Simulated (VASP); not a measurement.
Level: PBE GGA, VASP's PBE PAW potentials (set 64) (plane waves; VASP).

Input for VASP

KPOINTS:
```
Automatic mesh
0
Gamma
6 6 1
0 0 0
```

**INCAR**
```
NELM  =  100
LREAL  =  F   ! projection in real space or not
NELMIN  =  4
ISMEAR  =  0
LWAVE  =  T
EDIFF  =  1E-5   ! SCF stop (eV)
ENCUT  =  450
NSW  =  50   ! most ionic steps
SIGMA  =  0.05   ! width (eV)
LMAXMIX  =  4   ! l cut-off of mixed one-centre charges
PREC  =  Normal
LDIPOL  =  T
GGA  =  PE
DIPOL  =  0.5 0.5 0.5
LASPH  =  T
ISIF  =  2   ! forces and stress, cell fixed
ALGO  =  Normal
SYSTEM  =  SrO(100) slab
IDIPOL  =  3
IBRION  =  2
EDIFFG  =  -0.03   ! ionic stop
LCHARG  =  F
```

### POSCAR
```
SrO(100) slab
1
    3.6806099520     0.0000000000    -0.0000000000
    0.0000000000     3.6806099520     0.0000000000
   -0.0000000000    -0.0000000000    25.5416407742
Sr O
4 4
Direct
  0.0000000000   0.5000000000   0.3471560000
  0.5000000000   0.0000000000   0.4490520000
  0.0000000000   0.5000000000   0.5509480000
  0.5000000000   0.0000000000   0.6528440000
  0.0000000000   0.5000000000   0.4490520000
  0.5000000000   0.0000000000   0.3471560000
  0.0000000000   0.5000000000   0.6528440000
  0.5000000000   0.0000000000   0.5509480000
```

POTCAR, in this order: Sr_sv O (PBE.64 set). Program: vasp_std.

Problem. What will the output report for the number of irreducible k-points (NKPTS), largest plane-wave count, number of space-group operations, FFT grid (NGX, NGY, NGZ)?

Solution. 
```yaml
number of irreducible k-points (NKPTS): 10
largest_plane_wave_count: 7548
number_of_space_group_operations: 16
FFT grid (NGX, NGY, NGZ): 20 × 20 × 140
```

The cell is a thin slab with vacuum, built from SrO (rock salt): (100) face.
